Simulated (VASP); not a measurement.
These are AM05 GGA, VASP's PBE PAW potentials (set 64) (plane waves; VASP) values and carry that method's errors.

VASP input:

**KPOINTS**
```
Automatic mesh
0
Gamma
10 10 5
0 0 0
```

INCAR:
```
! general
SYSTEM  = TiSe2
PREC    = Accurate
ENCUT   = 520
LREAL   = .FALSE.   ! projection in real space or not
LASPH   = .TRUE.   ! aspherical one-centre terms

! electronic loop
EDIFF   = 1E-7
NELM    = 100
ALGO    = Normal
LMAXMIX = 4

! smearing
ISMEAR  = 1
SIGMA   = 0.1   ! width (eV)

! functional
GGA     = AM   ! AM05

! ions
IBRION  = 2
NSW     = 30   ! most ionic steps
ISIF    = 4   ! ions and shape, fixed volume
EDIFFG  = -0.01

! output
LWAVE   = .FALSE.
LCHARG  = .FALSE.
```

File POSCAR:
```
TiSe2
1
    1.7241190638    -2.9862618833     0.0000000000
    1.7241190638     2.9862618833     0.0000000000
    0.0000000000     0.0000000000     5.9895478811
Ti Se
1 2
Direct
  0.0000000000   0.0000000000   0.0000000000
  0.3333330000   0.6666670000   0.2546016778
  0.6666670000   0.3333330000   0.7453983222
```

POTCAR, in this order: Ti_sv Se (PBE.64 set). Program: vasp_std.

The resulting files:

### OUTCAR
```
 ion  position               nearest neighbor table
   1  0.000  0.000  0.000-   2 2.51   3 2.51   3 2.51   2 2.51   3 2.51   2 2.51
   2  0.333  0.667  0.255-   1 2.51   1 2.51   1 2.51
   3  0.667  0.333  0.745-   1 2.51   1 2.51   1 2.51
  LATTYP: Found a hexagonal cell.
 ALAT       =     3.4482381852
 C/A-ratio  =     1.7369878644
 Subroutine PRICEL returns:
 Original cell was already a primitive cell.
 Subroutine GETGRP returns: Found 12 space group operations
The static configuration has the point symmetry D_3d.
The dynamic configuration has the point symmetry D_3d.
 Subroutine INISYM returns: Found 12 space group operations
 Subroutine IBZKPT returns following result:
 Found     58 irreducible k-points:

 Following reciprocal coordinates:
            Coordinates               Weight
  0.000000  0.000000  0.000000      1.000000
  0.100000 -0.000000  0.000000      6.000000
  0.200000 -0.000000  0.000000      6.000000
  0.300000  0.000000  0.000000      6.000000
  0.400000  0.000000  0.000000      6.000000
  0.500000 -0.000000  0.000000      3.000000
  0.100000  0.100000  0.000000      6.000000
...
```

### OSZICAR
```
       N       E                     dE             d eps       ncg     rms          rms(c)
DAV:   1     0.203570892972E+03    0.20357E+03   -0.11842E+04  1856   0.149E+03
DAV:   2     0.421845914798E-01   -0.20353E+03   -0.20141E+03  2000   0.377E+02
DAV:   3    -0.208255636234E+02   -0.20868E+02   -0.20177E+02  2920   0.105E+02
DAV:   4    -0.214020322847E+02   -0.57647E+00   -0.57630E+00  2280   0.184E+01
DAV:   5    -0.214237148206E+02   -0.21683E-01   -0.21681E-01  2944   0.304E+00    0.133E+01
DAV:   6    -0.200430103218E+02    0.13807E+01   -0.40569E+01  2440   0.488E+01    0.100E+01
DAV:   7    -0.188858840405E+02    0.11571E+01   -0.23197E+01  2632   0.330E+01    0.491E+00
DAV:   8    -0.186757779486E+02    0.21011E+00   -0.31204E+00  2304   0.140E+01    0.181E+00
DAV:   9    -0.186377326772E+02    0.38045E-01   -0.36958E-01  2328   0.483E+00    0.365E-01
DAV:  10    -0.186390943085E+02   -0.13616E-02   -0.12131E-02  2032   0.103E+00    0.189E-01
DAV:  11    -0.186391751086E+02   -0.80800E-04   -0.11704E-02  2840   0.742E-01    0.155E-01
DAV:  12    -0.186388061328E+02    0.36898E-03   -0.20695E-03  2520   0.309E-01    0.403E-02
DAV:  13    -0.186388199672E+02   -0.13834E-04   -0.54027E-05  2040   0.627E-02    0.173E-02
DAV:  14    -0.186388155471E+02    0.44200E-05   -0.46554E-05  2872   0.421E-02    0.383E-03
DAV:  15    -0.186388164870E+02   -0.93984E-06   -0.22798E-06  2016   0.118E-02    0.178E-03
DAV:  16    -0.186388165558E+02   -0.68840E-07   -0.27399E-07  2136   0.326E-03
   1 F= -.18638817E+02 E0= -.18638750E+02  d E =-.186388E+02
       N       E                     dE             d eps       ncg     rms          rms(c)
DAV:   1    -0.186445407061E+02   -0.57242E-02   -0.43271E-01  1856   0.380E+00    0.250E-01
DAV:   2    -0.186459495082E+02   -0.14088E-02   -0.17485E-02  2048   0.823E-01    0.159E-01
DAV:   3    -0.186459284218E+02    0.21086E-04   -0.40554E-04  2816   0.158E-01    0.987E-02
DAV:   4    -0.186459331132E+02   -0.46914E-05   -0.51314E-04  2488   0.147E-01    0.742E-02
DAV:   5    -0.186458982827E+02    0.34831E-04   -0.24703E-04  2464   0.122E-01    0.716E-03
DAV:   6    -0.186458975514E+02    0.73122E-06   -0.72419E-06  2288   0.249E-02    0.421E-03
DAV:   7    -0.186458973073E+02    0.24412E-06   -0.75659E-07  2376   0.575E-03    0.187E-03
DAV:   8    -0.186458972424E+02    0.64957E-07   -0.72074E-08  1048   0.244E-03
   2 F= -.18645897E+02 E0= -.18645712E+02  d E =-.708069E-02
       N       E                     dE             d eps       ncg     rms          rms(c)
DAV:   1    -0.186466183303E+02   -0.72102E-03   -0.19905E-01  1856   0.257E+00    0.170E-01
DAV:   2    -0.186472701504E+02   -0.65182E-03   -0.79983E-03  2056   0.552E-01    0.105E-01
DAV:   3    -0.186472591532E+02    0.10997E-04   -0.14430E-04  2728   0.951E-02    0.658E-02
DAV:   4    -0.186472628537E+02   -0.37004E-05   -0.21943E-04  2456   0.954E-02    0.453E-02
DAV:   5    -0.186472459454E+02    0.16908E-04   -0.12378E-04  2520   0.829E-02    0.507E-03
DAV:   6    -0.186472454876E+02    0.45780E-06   -0.31748E-06  2280   0.163E-02    0.283E-03
DAV:   7    -0.186472453250E+02    0.16260E-06   -0.35290E-07  1896   0.399E-03    0.122E-03
DAV:   8    -0.186472452862E+02    0.38786E-07   -0.36486E-08   968   0.171E-03
   3 F= -.18647245E+02 E0= -.18647019E+02  d E =-.842873E-02
       N       E                     dE             d eps       ncg     rms          rms(c)
DAV:   1    -0.186505881160E+02   -0.33428E-02   -0.14510E-01  1856   0.427E+00    0.331E-01
DAV:   2    -0.186497165824E+02    0.87153E-03   -0.27405E-02  2024   0.122E+00    0.291E-01
DAV:   3    -0.186486218259E+02    0.10948E-02   -0.11631E-02  2480   0.785E-01    0.125E-01
DAV:   4    -0.186482670783E+02    0.35475E-03   -0.15918E-03  2336   0.288E-01    0.279E-02
DAV:   5    -0.186482625465E+02    0.45318E-05   -0.83564E-05  1992   0.768E-02    0.996E-03
DAV:   6    -0.186482623780E+02    0.16855E-06   -0.54793E-06  2384   0.200E-02    0.366E-03
DAV:   7    -0.186482623804E+02   -0.23697E-08   -0.75568E-07  2304   0.760E-03
   4 F= -.18648262E+02 E0= -.18648031E+02  d E =-.101709E-02
       N       E                     dE             d eps       ncg     rms          rms(c)
DAV:   1    -0.186563063863E+02   -0.80440E-02   -0.46375E-01  1856   0.765E+00    0.590E-01
DAV:   2    -0.186535829552E+02    0.27234E-02   -0.85966E-02  2032   0.216E+00    0.524E-01
DAV:   3    -0.186501142347E+02    0.34687E-02   -0.37597E-02  2464   0.141E+00    0.227E-01
DAV:   4    -0.186489515069E+02    0.11627E-02   -0.52797E-03  2328   0.508E-01    0.499E-02
DAV:   5    -0.186489362230E+02    0.15284E-04   -0.27171E-04  1976   0.138E-01    0.184E-02
DAV:   6    -0.186489355407E+02    0.68227E-06   -0.18430E-05  2400   0.366E-02    0.663E-03
DAV:   7    -0.186489355377E+02    0.30309E-08   -0.26410E-06  2320   0.139E-02    0.198E-03
DAV:   8    -0.186489356043E+02   -0.66630E-07   -0.39099E-07  2024   0.529E-03
   5 F= -.18648936E+02 E0= -.18648733E+02  d E =-.169032E-02
```

OUTCAR:
```
------------------------ aborting loop because EDIFF is reached ----------------------------------------
  FORCE on cell =-STRESS in cart. coord.  units (eV):
  Direction    XX          YY          ZZ          XY          YZ          ZX
  --------------------------------------------------------------------------------------
  Total        0.3687173      0.3687174      0.3829434     -0.0000000     -0.0000000      0.0000000
  in kB        9.5782233      9.5782238      9.9477764     -0.0000000     -0.0000000      0.0000000
  external PRESSURE =       9.7014078 kB  Pullay stress =       0.0000000 kB
  volume of cell :       61.68
      direct lattice vectors                 reciprocal lattice vectors
     1.731496164 -2.999039405  0.000000000     0.288767605 -0.166720050 -0.000000000
     1.731496164  2.999039405 -0.000000000     0.288767605  0.166720050  0.000000000
     0.000000000 -0.000000000  5.938619226     0.000000000  0.000000000  0.168389311
  FREE ENERGIE OF THE ION-ELECTRON SYSTEM (eV)
  ---------------------------------------------------
  free  energy   TOTEN  =       -18.6489356043 eV

  energy  without entropy=      -18.6483286115  energy(sigma->0) =      -18.64873327

 reached required accuracy - stopping structural energy minimisation
```
(Selected blocks of OUTCAR.)

CONTCAR:
```
TiSe2
   1.00000000000000
     1.7314961643724360   -2.9990394054830292    0.0000000000000000
     1.7314961643724360    2.9990394054830292   -0.0000000000000000
     0.0000000000000000   -0.0000000000000000    5.9386192260766659
  Ti              Se
     1     2
Direct
     0.0000000000000000    0.0000000000000000    1.0000000000000000
     0.3333330000000032    0.6666669999999968    0.2601419972257478
     0.6666669999999968    0.3333330000000032    0.7398580027742522
```

**OUTCAR**
```
 val. band max:        5.1964704756   @ k =  -0.0000   0.1000   0.2000

 cond. band min:       5.2413334337   @ k =   0.5000  -0.0000   0.2000


 Fermi energy:         5.2194984439

 k-point     1 :       0.0000    0.0000    0.0000
  band No.  band energies     occupation
      1     -51.8678      2.00000
      2     -28.2856      2.00000
      3     -28.2581      2.00000
      4     -28.2581      2.00000
      5      -8.9508      2.00000
      6      -7.3981      2.00000
      7      -0.4164      2.00000
      8       3.0206      2.00000
      9       3.0206      2.00000
     10       5.4961     -0.00065
     11       5.7750     -0.00000
     12       5.7750     -0.00000
     13       5.8130     -0.00000
     14       5.9266     -0.00000
     15       5.9266     -0.00000
     16       8.7223      0.00000

 k-point     2 :       0.1000   -0.0000    0.0000
  band No.  band energies     occupation
      1     -51.8668      2.00000
      2     -28.2832      2.00000
      3     -28.2692      2.00000
      4     -28.2606      2.00000
      5      -8.8326      2.00000
      6      -7.3548      2.00000
      7      -0.2624      2.00000
      8       2.7326      2.00000
      9       3.0515      2.00000
     10       4.6956      2.00000
     11       5.1693      1.74254
     12       5.4401     -0.00777
     13       5.7563     -0.00000
     14       6.3037     -0.00000
     15       6.4242     -0.00000
     16       8.4396      0.00000

 k-point     3 :       0.2000   -0.0000    0.0000
  band No.  band energies     occupation
      1     -51.8642      2.00000
      2     -28.2981      2.00000
      3     -28.2767      2.00000
      4     -28.2671      2.00000
      5      -8.4978      2.00000
      6      -7.2403      2.00000
      7       0.1798      2.00000
      8       2.1147      2.00000
      9       3.1101      2.00000
     10       3.1165      2.00000
     11       4.5651      2.00000
     12       4.9018      2.00007
     13       5.6144     -0.00000
...
```

Without a dispersion term in the relaxation, distances and binding between the weakly bound layers, chains or molecules are unreliable, and so is what depends on them.

The compound is TiSe2 in the 1T layered structure. This cell is one point of a volume scan, at 0.97 of the reference volume. Symmetry was kept, so distortions that lower it aren't found.
